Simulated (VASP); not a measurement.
Level of theory: modified Becke-Johnson potential (mBJ) with spin-orbit coupling, VASP's PBE PAW potentials (set 64) (plane waves; VASP).

The input files of a VASP run:

**KPOINTS**
```
K-points
0
G
4 5 5
0 0 0
```

### POSCAR
```
InP
1
    5.9632036391     0.0000000000     0.0000000000
    0.0000000000     4.2518567498     0.0000000000
    0.0000000000     0.0000000000     4.1115588281
In P
2 2
Direct
  0.9973378398   0.0000000000   0.0000000000
  0.4973378398   0.5000000000   0.5000000000
  0.2526621602   0.0000000000   0.5000000000
  0.7526621602   0.5000000000   0.0000000000
```

### KPOINTS_OPT
```
k-points along high-symmetry lines
15
Line-mode
Reciprocal
  0.000000   0.000000   0.000000 ! GAMMA
  0.500000   0.500000   0.000000 ! S

  0.000000   0.000000   0.000000 ! GAMMA
  0.000000   0.000000   0.500000 ! Z

  0.000000   0.000000   0.000000 ! GAMMA
  0.500000   0.000000   0.000000 ! X

  0.000000   0.000000   0.000000 ! GAMMA
  0.000000   0.500000   0.000000 ! Y

  0.000000   0.000000   0.000000 ! GAMMA
  0.500000   0.000000   0.500000 ! U

  0.000000   0.000000   0.000000 ! GAMMA
  0.000000   0.500000   0.500000 ! T

  0.500000   0.500000   0.000000 ! S
  0.500000   0.500000   0.500000 ! R

  0.000000   0.000000   0.500000 ! Z
  0.500000   0.500000   0.500000 ! R
```

INCAR:
```
SYSTEM = InP
PREC = Accurate
ENCUT = 400
EDIFF = 1E-6
NELM = 200
ALGO = Normal
LREAL = .FALSE.
LASPH = .TRUE.
ISMEAR = 0
SIGMA = 0.05
METAGGA = MBJ
LMIXTAU = .TRUE.
LMAXMIX = 4
LWAVE = .FALSE.
LCHARG = .FALSE.
LORBIT = 11
ISIF = 0
LSORBIT = .TRUE.
MAGMOM = 0 0 0 0 0 0 0 0 0 0 0 0
GGA_COMPAT = .FALSE.
```

POTCAR, in this order: In_d P (PBE.64 set). Program: vasp_ncl.

The resulting files:

### OUTCAR
```
 ion  position               nearest neighbor table
   1  0.997  0.000  0.000-   3 2.56   3 2.56   4 2.58   4 2.58
   2  0.497  0.500  0.500-   4 2.56   4 2.56   3 2.58   3 2.58
   3  0.253  0.000  0.500-   1 2.56   1 2.56   2 2.58   2 2.58
   4  0.753  0.500  0.000-   2 2.56   2 2.56   1 2.58   1 2.58
  LATTYP: Found a simple orthorhombic cell.
 ALAT       =     4.1115588281
 B/A-ratio  =     1.0341228054
 C/A-ratio  =     1.4503510441
 Subroutine PRICEL returns following result:
  LATTYP: Found a body centered orthorhombic cell.
 ALAT       =     4.1115588281
 B/A-ratio  =     1.0341228054
 C/A-ratio  =     1.4503510441
 Subroutine GETGRP returns: Found  4 space group operations
The static configuration has the point symmetry C_2v.
The dynamic configuration has the point symmetry C_2v.
The overall configuration has the point symmetry C_2v.
 Subroutine INISYM returns: Found  4 space group operations
 Subroutine IBZKPT returns following result:
 Found     36 irreducible k-points:

 Following reciprocal coordinates:
            Coordinates               Weight
  0.000000  0.000000  0.000000      1.000000
...
```

File OSZICAR:
```
       N       E                     dE             d eps       ncg     rms          rms(c)
DAV:   1     0.948007411355E+03    0.94801E+03   -0.13768E+04  3168   0.153E+03
DAV:   2     0.654289723402E+03   -0.29372E+03   -0.28749E+03  3180   0.413E+02
DAV:   3     0.615591963743E+03   -0.38698E+02   -0.37780E+02  3748   0.178E+02
DAV:   4     0.613477158260E+03   -0.21148E+01   -0.21068E+01  3964   0.411E+01
DAV:   5     0.613358875115E+03   -0.11828E+00   -0.11825E+00  5932   0.812E+00    0.150E+01
DAV:   6     0.613470145917E+03    0.11127E+00   -0.22631E+01  3568   0.481E+01    0.958E+00
DAV:   7     0.610321107727E+03   -0.31490E+01   -0.82750E+01  4004   0.726E+01    0.788E+00
DAV:   8     0.613626884673E+03    0.33058E+01   -0.71745E+00  3232   0.244E+01    0.471E+00
DAV:   9     0.614154931821E+03    0.52805E+00   -0.83626E-01  3484   0.694E+00    0.501E+00
DAV:  10     0.616312658114E+03    0.21577E+01   -0.34077E+00  3480   0.117E+01    0.280E+00
DAV:  11     0.616511927144E+03    0.19927E+00   -0.15200E+00  3292   0.653E+00    0.332E+00
DAV:  12     0.616118689462E+03   -0.39324E+00   -0.29567E-01  3580   0.369E+00    0.532E+00
DAV:  13     0.616779881799E+03    0.66119E+00   -0.27424E-01  3284   0.312E+00    0.213E+00
DAV:  14     0.616956761363E+03    0.17688E+00   -0.21006E-01  3292   0.246E+00    0.117E+00
DAV:  15     0.617017716304E+03    0.60955E-01   -0.51534E-02  3860   0.121E+00    0.927E-01
DAV:  16     0.617010594253E+03   -0.71221E-02   -0.30934E-03  3692   0.500E-01    0.106E+00
DAV:  17     0.616959259762E+03   -0.51334E-01   -0.33883E-03  3796   0.553E-01    0.121E+00
DAV:  18     0.616929087206E+03   -0.30173E-01   -0.35275E-02  3480   0.115E+00    0.122E+00
DAV:  19     0.616983729828E+03    0.54643E-01   -0.91530E-03  3348   0.886E-01    0.803E-01
DAV:  20     0.616977391142E+03   -0.63387E-02   -0.78948E-03  3416   0.486E-01    0.707E-01
DAV:  21     0.617012806547E+03    0.35415E-01   -0.25494E-03  3688   0.535E-01    0.438E-01
DAV:  22     0.617029569735E+03    0.16763E-01   -0.69501E-04  3300   0.131E-01    0.324E-01
DAV:  23     0.617044321480E+03    0.14752E-01   -0.32699E-04  3588   0.125E-01    0.277E-01
DAV:  24     0.617056717804E+03    0.12396E-01   -0.27867E-04  3340   0.922E-02    0.265E-01
DAV:  25     0.617065147041E+03    0.84292E-02   -0.21486E-04  3796   0.124E-01    0.260E-01
DAV:  26     0.617101479754E+03    0.36333E-01   -0.51731E-04  4172   0.228E-01    0.140E-01
DAV:  27     0.617113958358E+03    0.12479E-01   -0.24836E-04  3232   0.120E-01    0.107E-01
DAV:  28     0.617119200285E+03    0.52419E-02   -0.72910E-05  3280   0.664E-02    0.849E-02
DAV:  29     0.617124819852E+03    0.56196E-02   -0.91676E-06  3024   0.227E-02    0.424E-02
DAV:  30     0.617130203678E+03    0.53838E-02   -0.53430E-06  2732   0.207E-02    0.105E-02
DAV:  31     0.617132947690E+03    0.27440E-02   -0.61599E-06  2980   0.172E-02    0.267E-02
DAV:  32     0.617131372794E+03   -0.15749E-02   -0.98751E-07  2376   0.813E-03    0.210E-02
DAV:  33     0.617130542709E+03   -0.83008E-03   -0.50237E-07  1752   0.613E-03    0.199E-02
DAV:  34     0.617128734192E+03   -0.18085E-02   -0.29735E-07  1716   0.441E-03    0.137E-02
DAV:  35     0.617127701434E+03   -0.10328E-02   -0.11504E-06  2364   0.687E-03    0.897E-03
DAV:  36     0.617126816354E+03   -0.88508E-03   -0.82282E-07  1684   0.127E-02    0.504E-03
DAV:  37     0.617126316624E+03   -0.49973E-03   -0.13429E-07  1668   0.400E-03    0.433E-03
DAV:  38     0.617126327868E+03    0.11244E-04   -0.56695E-08  1668   0.303E-03    0.321E-03
DAV:  39     0.617126619569E+03    0.29170E-03   -0.57178E-08  1664   0.307E-03    0.180E-03
DAV:  40     0.617126778126E+03    0.15856E-03   -0.12992E-08  1656   0.120E-03    0.801E-04
DAV:  41     0.617126954376E+03    0.17625E-03   -0.20097E-08  1656   0.196E-03    0.410E-04
DAV:  42     0.617126934073E+03   -0.20303E-04   -0.66385E-09  1656   0.790E-04    0.440E-04
DAV:  43     0.617126881511E+03   -0.52562E-04   -0.53401E-09  1644   0.414E-04    0.137E-04
DAV:  44     0.617126881015E+03   -0.49541E-06   -0.13438E-09  1644   0.298E-04
   1 F= 0.61712688E+03 E0= 0.61712688E+03  d E =-.194196E-12  mag=    -0.0000     0.0000     0.0000
       N       E                     dE             ncg
       N       E                     dE             ncg
       N       E                     dE             ncg
       N       E                     dE             ncg
```

### OUTCAR
```
------------------------ aborting loop because EDIFF is reached ----------------------------------------
  volume of cell :      104.25
      direct lattice vectors                 reciprocal lattice vectors
     5.963203639  0.000000000  0.000000000     0.167695095  0.000000000  0.000000000
     0.000000000  4.251856750  0.000000000     0.000000000  0.235191367  0.000000000
     0.000000000  0.000000000  4.111558828     0.000000000  0.000000000  0.243216756
  FREE ENERGIE OF THE ION-ELECTRON SYSTEM (eV)
  ---------------------------------------------------
  free  energy   TOTEN  =       617.1268810154 eV

  energy  without entropy=      617.1268810154  energy(sigma->0) =      617.12688102

     CMBJ =    1.0000

     CMBJA=   -0.0120

     CMBJB=    1.0230

     CMBJE=    0.5000

    CMBJ =    1.2209

 total charge

# of ion       s       p       d       tot
------------------------------------------
    1        0.750   0.744   9.917  11.411
    2        0.750   0.744   9.917  11.411
    3        0.999   1.530   0.000   2.528
    4        0.999   1.530   0.000   2.528
--------------------------------------------------
tot          3.498   4.547  19.834  27.879

 magnetization (x)

# of ion       s       p       d       tot
------------------------------------------
    1        0.000   0.000   0.000   0.000
    2        0.000   0.000   0.000   0.000
    3        0.000   0.000   0.000   0.000
    4        0.000   0.000   0.000   0.000
--------------------------------------------------
tot          0.000   0.000   0.000   0.000

 magnetization (y)

# of ion       s       p       d       tot
------------------------------------------
    1        0.000  -0.000   0.000  -0.000
    2        0.000  -0.000   0.000  -0.000
    3        0.000  -0.000   0.000  -0.000
    4        0.000  -0.000   0.000  -0.000
--------------------------------------------------
tot          0.000  -0.000   0.000  -0.000

 magnetization (z)

# of ion       s       p       d       tot
------------------------------------------
    1       -0.000   0.000   0.000   0.000
    2       -0.000   0.000   0.000   0.000
    3        0.000   0.000   0.000   0.000
    4        0.000   0.000   0.000   0.000
--------------------------------------------------
tot          0.000   0.000   0.000   0.000

 Ion:    1  E_soc:     -0.0647366

 Ion:    2  E_soc:     -0.0647366

 Ion:    3  E_soc:     -0.0010420

 Ion:    4  E_soc:     -0.0010420
```
(Selected blocks of OUTCAR.)

### OUTCAR
```
 val. band max:        4.8436176156   @ k =   0.0000   0.0000   0.0000

 cond. band min:       6.1695821390   @ k =   0.0000   0.0000   0.0000


 Fermi energy:         5.0732730280

 k-point     1 :       0.0000    0.0000    0.0000
  band No.  band energies     occupation
      1     -10.2116      1.00000
      2     -10.2116      1.00000
      3     -10.1696      1.00000
      4     -10.1696      1.00000
      5     -10.1649      1.00000
      6     -10.1649      1.00000
      7     -10.1268      1.00000
      8     -10.1268      1.00000
      9      -9.3946      1.00000
     10      -9.3946      1.00000
     11      -9.3772      1.00000
     12      -9.3772      1.00000
     13      -9.2644      1.00000
     14      -9.2644      1.00000
     15      -9.2625      1.00000
     16      -9.2625      1.00000
     17      -9.2575      1.00000
     18      -9.2575      1.00000
     19      -9.2350      1.00000
     20      -9.2350      1.00000
     21      -6.3501      1.00000
     22      -6.3501      1.00000
     23      -4.2443      1.00000
     24      -4.2443      1.00000
     25      -0.5340      1.00000
     26      -0.5340      1.00000
     27       2.5255      1.00000
     28       2.5255      1.00000
     29       2.8640      1.00000
     30       2.8640      1.00000
     31       4.6069      1.00000
     32       4.6069      1.00000
     33       4.6919      1.00000
     34       4.6919      1.00000
     35       4.8436      1.00000
     36       4.8436      1.00000
     37       6.1696      0.00000
     38       6.1696      0.00000
     39       7.1879      0.00000
     40       7.1879      0.00000
     41       7.8593      0.00000
     42       7.8593      0.00000
     43       9.1276      0.00000
     44       9.1276      0.00000

 k-point     2 :       0.2500    0.0000    0.0000
  band No.  band energies     occupation
      1     -10.2049      1.00000
      2     -10.2049      1.00000
      3     -10.1750      1.00000
      4     -10.1750      1.00000
...
```

mBJ is a potential without an energy functional, so only the levels count.

The compound is InP in the zinc blende structure. This cell is a strained bulk crystal without vacuum: its three edges no longer stand in the ratio √2 : 1 : 1 of the cubic crystal.
